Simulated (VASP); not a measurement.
Computed with revTPSS meta-GGA, VASP's PBE PAW potentials (set 64) (plane waves; VASP).

VASP input:

### INCAR
```
SYSTEM=AlSb
PREC=Accurate; ENCUT=520; LREAL=F
LASPH=T
EDIFF=1E-7; NELM=100; ALGO=Normal
LMAXMIX=4; LMIXTAU=T
ISMEAR=-5
METAGGA=RTPSS
ISIF=2
LWAVE=F; LCHARG=F; LORBIT=11
NEDOS=601
```

File KPOINTS:
```
Automatic mesh
0
gamma
 8 8 8
```

File KPOINTS_OPT:
```
k-points along high-symmetry lines
10
Line-mode
Reciprocal
  0.000000   0.000000   0.000000 ! GAMMA
 -0.500000  -0.500000   0.000000 ! X

 -0.500000  -0.500000   0.000000 ! X
 -0.375000  -0.375000   0.250000 ! U

 -0.375000  -0.000000   0.375000 ! K
  0.000000   0.000000   0.000000 ! GAMMA

  0.000000   0.000000   0.000000 ! GAMMA
 -0.000000  -0.000000   0.500000 ! L

 -0.000000  -0.000000   0.500000 ! L
 -0.500000  -0.250000   0.250000 ! W

 -0.500000  -0.250000   0.250000 ! W
 -0.500000  -0.500000   0.000000 ! X
```

POSCAR:
```
AlSb
1
    0.0000000000     3.0903252454     3.0903252454
    3.0903252454     0.0000000000     3.0903252454
    3.0903252454     3.0903252454     0.0000000000
Al Sb
1 1
Direct
  0.0000000000   0.0000000000   0.0000000000
  0.2500000000   0.2500000000   0.2500000000
```

POTCAR, in this order: Al Sb (PBE.64 set). Program: vasp_std.

Unless said otherwise, spin-orbit coupling is left out, though it shifts the bands of the heavy elements here.

Problem. Estimate the energy per atom (σ→0), band gap (over mesh and band path).

Solution. 
| Quantity | Result |
|---|---|
| energy per atom (σ→0) | 4.555 eV/atom |
| band gap (over mesh and band path) | 1.23 eV |

File OSZICAR:
```
...
DAV:  25     0.910970410345E+01   -0.30207E-05   -0.37148E-06   528   0.202E-02    0.283E-02
DAV:  26     0.910970285391E+01   -0.12495E-05   -0.21082E-06   488   0.164E-02    0.710E-03
DAV:  27     0.910970296066E+01    0.10675E-06   -0.38021E-07   672   0.676E-03    0.171E-03
DAV:  28     0.910970301510E+01    0.54443E-07   -0.54232E-08   472   0.336E-03
   1 F= 0.91097030E+01 E0= 0.91097030E+01  d E =0.000000E+00
       N       E                     dE             ncg
       N       E                     dE             ncg
       N       E                     dE             ncg
```

The compound is AlSb in the zinc blende structure. It was relaxed first. The total energy is counted from the PBE reference atoms of the potentials, not from revTPSS atoms, so it is no cohesive energy and its positive sign doesn't mean that the crystal is unbound.
